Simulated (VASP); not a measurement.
A convergence study with VASP on TiCo (CsCl type): one setting is varied, all else stays as given below, so the limit is that of these other settings. The cell's lengths are 1 % over those of the tabulated start and one atom is moved, so it is off equilibrium.

```xyz
2
Lattice="3.0199 0.0000 0.0000 0.0000 3.0199 0.0000 0.0000 0.0000 3.0199" Properties=species:S:1:pos:R:3 pbc="T T T"
Ti     0.0000     0.0000     0.0000
Co     1.5706     1.5099     1.5099
```

These are PBE GGA, VASP's PBE PAW potentials (set 64) (plane waves; VASP) values and carry that method's errors. The tightest run used: 1000 eV cut-off, 14×14×14 Γ-centred mesh, first-order Methfessel-Paxton smearing of 0.10 eV, potentials Ti_sv Co.

The reference is ENCUT = 1000, which took about 8 core-minutes. Times come from single runs on busy shared machines, so they are rough: good to a factor of about 2.

Q: Of the settings ENCUT = 150; ENCUT = 200; ENCUT = 250; ENCUT = 300; ENCUT = 350; ENCUT = 400; ENCUT = 450; ENCUT = 500; ENCUT = 550; ENCUT = 600; ENCUT = 650; ENCUT = 700; ENCUT = 750; ENCUT = 800; ENCUT = 850; ENCUT = 1000, which is the lowest that keeps the difference from the reference in E (eV/atom) within 0.005 from there on, and what does it cost?

A: ENCUT = 400; its cost over the reference is about 1/4.
| setting | difference in E (eV/atom) | cost over the reference |
|---|---|---|
| ENCUT = 150 | 2.5280 | about 1/20 |
| ENCUT = 200 | 0.3859 | about 1/10 |
| ENCUT = 250 | 0.0230 | about 1/7 |
| ENCUT = 300 | 0.0062 | about 1/6 |
| ENCUT = 350 | 0.0067 | about 1/6 |
| ENCUT = 400 | 0.0042 | about 1/4 |
| ENCUT = 450 | 0.0013 | about 1/2 |
| ENCUT = 500 | 0.0004 | about 1/2 |
| ENCUT = 550 | 0.0004 | about 1/3 |
| ENCUT = 600 | 0.0004 | about 1/2 |
| ENCUT = 650 | 0.0003 | within a factor of 2 |
| ENCUT = 700 | 0.0002 | within a factor of 2 |
| ENCUT = 750 | 0.0001 | within a factor of 2 |
| ENCUT = 800 | 0.0000 | within a factor of 2 |
| ENCUT = 850 | 0.0000 | within a factor of 2 |
| ENCUT = 1000 | 0.0000 | reference |

Left out are rungs that failed or repeat a setting and relaxations that didn't move; long series are thinned to 24 rows.

The compound is TiCo in the CsCl type structure. The cell was not relaxed at this level, it is distorted from the ideal structure. The run is not spin-polarised, so no magnetic state was tried. The electron count is odd and the run is not spin-polarised, which forces a metal.
